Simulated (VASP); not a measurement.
Write the native input for VASP 6.6.1 that does the following.

- Task: single point
- Functional: PBE
- Potentials or basis: VASP PAW PBE potentials, release 64 (Sr_sv, N, C, P)
- Cutoff: 520 eV
- k mesh: 4 × 4 × 3
- Occupations: fermi-dirac, width 0.1 eV
- Spin: no spin polarisation
- Dipole correction: no
- Further INCAR settings: ALGO = Fast; EDIFF = 1e-06; NBANDS = 22

The structure of SrPCN2 (a cell with a defect) lies in POSCAR:

```
SrPCN2
1.0
    2.1303790000      3.7036300000     -0.0380060000
   -2.1844600000      3.7348530000      0.0339300000
   -2.2571280000      1.2523880000      5.4036230000
Sr N C P
1 2 1 1
Direct
    0.4738404714     -0.0054549825      0.4996429004
    0.0729617279      0.8510762057      0.2147938462
    0.9779840909      0.1294640120      0.7766129409
    1.0132261098      0.9402985323      0.0004364372
    0.3734331114      0.2814413352      0.8979644572
```

The cell was built by a generator and needn't be a form met in nature.

One way to write it, as run:

INCAR

```
ALGO = Fast
EDIFF = 1E-6
ENCUT = 520
GGA = PE
ISIF = 2
ISMEAR = -1
LASPH = True
LCHARG = False
LREAL = False
LWAVE = False
NBANDS = 22
NELM = 100
PREC = Accurate
SIGMA = 0.1
```

KPOINTS

```
k-points
0
Gamma
  4 4 3
```

Potentials or basis: VASP PAW PBE potentials, release 64 (Sr_sv, N, C, P).

The run is started by

```console
$ cat potpaw_PBE.64/Sr_sv/POTCAR potpaw_PBE.64/N/POTCAR potpaw_PBE.64/C/POTCAR potpaw_PBE.64/P/POTCAR > POTCAR
$ mpirun -np 1 vasp_std > vasp.out
```

Results of the run:

* Pressure: 7.3 GPa
* Largest force: 6.216 eV/Å
* Band gap on the k mesh: none (metal or under the smearing width)

Caveat: the k mesh is coarse (spacing up to 0.47 Å⁻¹), so the values aren't converged; the standard files for N, O and F lose accuracy on very short bonds.

It took 69 s on 1 thread of Intel(R) Xeon(R) Platinum 8488C (Sapphire Rapids) (shared host), peak memory 0.24 GiB.
